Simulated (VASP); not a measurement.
These are PBEsol GGA, VASP's PBE PAW potentials (set 64) (plane waves; VASP) values and carry that method's errors.

The input files of a VASP run:

File KPOINTS:
```
Regular mesh
0
gamma
 8 8 8
```

### POSCAR
```
Ag2S
1
   -0.0000000000     3.0429496149     3.0429496149
    3.0429496149    -0.0000000000     3.0429496149
    3.0429496149     3.0429496149    -0.0000000000
S Ag
1 2
Direct
  0.0000000000   0.0000000000   0.0000000000
  0.2500000000   0.2500000000   0.2500000000
  0.7500000000   0.7500000000   0.7500000000
```

**INCAR**
```
ALGO = Normal
EDIFF = 1E-6
EDIFFG = -0.02
ENCUT = 400
GGA = PS
IBRION = 2
ISIF = 3
ISMEAR = 1
LASPH = .TRUE.
LCHARG = .FALSE.
LMAXMIX = 4
LREAL = .FALSE.
LWAVE = .FALSE.
NELM = 100
NSW = 60
PREC = Accurate
SIGMA = 0.1
SYSTEM = Ag2S
```

POTCAR, in this order: S Ag (PBE.64 set). Program: vasp_std.

Task: What will the output report for the number of irreducible k-points (NKPTS), number of bands (NBANDS), largest plane-wave count, number of space-group operations, FFT grid (NGX, NGY, NGZ)?

Result: 
- number of irreducible k-points (NKPTS) = 29
- number of bands (NBANDS) = 18
- largest plane-wave count = 1036
- number of space-group operations = 48
- FFT grid (NGX, NGY, NGZ) = 28 × 28 × 28

The structure was generated: Ag2S was put into the fluorite type (Fm-3m), which need not be its known phase. It was relaxed first. The start is the result of an earlier pass.
